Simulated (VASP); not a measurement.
Calculation: PBE GGA, VASP's PBE PAW potentials (set 64) (plane waves; VASP 6.6.1).

VASP input:

File POSCAR:
```
PtAl2
1
    0.0000000000     3.0141000000     3.0141000000
    3.0141000000     0.0000000000     3.0141000000
    3.0141000000     3.0141000000     0.0000000000
Al Pt
2 1
Direct
  0.2383879102   0.2616120898   0.2782007896
  0.7500000000   0.7500000000   0.7500000000
  0.0000000000   0.0000000000   0.0000000000
```

**INCAR**
```
GGA = PE   ! PBE
LREAL = .FALSE.
ISIF = 2   ! forces and stress, cell fixed
PREC = Accurate
ISMEAR = 1   ! Methfessel-Paxton
NELM = 100   ! most electronic steps
LWAVE = .FALSE.
ALGO = Normal   ! blocked Davidson
LASPH = .TRUE.   ! aspherical one-centre terms
SYSTEM = PtAl2
LCHARG = .FALSE.
EDIFF = 1E-6   ! SCF stop (eV)
EDIFFG = -0.01
ENCUT = 400   ! plane-wave cut-off (eV)
SIGMA = 0.1
LMAXMIX = 6
IBRION = 2
NSW = 40   ! most ionic steps
```

KPOINTS:
```
Automatic mesh
0
Gamma
7 7 7
0 0 0
```

POTCAR, in this order: Al Pt (PBE.64 set). Program: vasp_std.

Unless said otherwise, spin-orbit coupling is left out, though it shifts the bands of the heavy elements here.

Task: Predict the energy per atom (σ→0), band gap (on the k-mesh).

Result: 
| Item | Result |
|---|---|
| energy per atom (σ→0) | -5.403 eV/atom |
| band gap (on the k-mesh) | none (metal, semimetal or under 0.01 eV) |

**OSZICAR**
```
...
DAV:   4    -0.162076763935E+02    0.11318E-05   -0.42696E-06  4668   0.150E-02    0.145E-03
DAV:   5    -0.162076763228E+02    0.70710E-07   -0.25567E-07  2352   0.403E-03
   6 F= -.16207676E+02 E0= -.16207634E+02  d E =-.695513E-04
       N       E                     dE             d eps       ncg     rms          rms(c)
DAV:   1    -0.162076830390E+02   -0.66455E-05   -0.60809E-03  4160   0.504E-01    0.783E-03
DAV:   2    -0.162076885144E+02   -0.54754E-05   -0.72459E-05  5264   0.745E-02    0.627E-03
DAV:   3    -0.162076878590E+02    0.65533E-06   -0.15592E-06  3176   0.109E-02
   7 F= -.16207688E+02 E0= -.16207645E+02  d E =-.810876E-04
```

The compound is PtAl2 in the fluorite structure. In the starting cell atoms are displaced from their ideal sites. This run relaxes the ions in a fixed cell.
